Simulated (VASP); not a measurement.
Level of theory: vdW-DF2, VASP's PBE PAW potentials (set 64) (plane waves; VASP).

VASP ran on this input.

**POSCAR**
```
Be2C
3.0150380
  0.0000000000   0.7071067392   0.7071067392
  0.7071067392   0.0000000000   0.7071067392
  0.7071067392   0.7071067392   0.0000000000
Be C
2 1
Direct
  0.2500000000   0.2500000000   0.2500000000
  0.7500000000   0.7500000000   0.7500000000
  0.0000000000   0.0000000000   0.0000000000
```

### KPOINTS
```
kpoints
0
G
 9 9 9
```

### INCAR
```
! general
SYSTEM  =Be2C
PREC    =Accurate
ENCUT   =520
LREAL   =F
LASPH   =T

! electronic loop
EDIFF   =1E-7
NELM    =100
ALGO    =Normal

! smearing
ISMEAR  =0
SIGMA   =0.05

! functional
GGA     =ML
LUSE_VDW=T
AGGAC   =0.0
ZAB_VDW =-1.8867

! ions
ISIF    =2

! output
LWAVE   =F
LCHARG  =F
```

POTCAR, in this order: Be C (PBE.64 set). Program: vasp_std.

Problem. Predict the energy per atom (σ→0), pressure.

Solution. 
```
Quantity                               Result
---------------------  ----------------------
energy per atom (σ→0)  -455.0 kJ/mol of atoms
pressure                           133.4 kbar
```

OSZICAR:
```
...
DAV:   9    -0.141468103453E+02   -0.64768E-04   -0.40274E-04   904   0.214E-01    0.138E-01
DAV:  10    -0.141468032733E+02    0.70720E-05   -0.63770E-04   560   0.376E-01    0.714E-03
DAV:  11    -0.141467988794E+02    0.43939E-05   -0.45410E-06   864   0.245E-02    0.719E-03
DAV:  12    -0.141467966480E+02    0.22314E-05   -0.69521E-06   584   0.362E-02    0.404E-03
DAV:  13    -0.141467967826E+02   -0.13462E-06   -0.59906E-07   672   0.509E-03    0.204E-03
DAV:  14    -0.141467969760E+02   -0.19339E-06   -0.20685E-07   456   0.363E-03    0.298E-04
DAV:  15    -0.141467970221E+02   -0.46107E-07   -0.17427E-08   312   0.197E-03
   1 F= -.14146797E+02 E0= -.14146797E+02  d E =-.414683E-12
```

The compound is Be2C in the antifluorite structure. This cell is one point of a volume scan, at 0.94 of the reference volume.
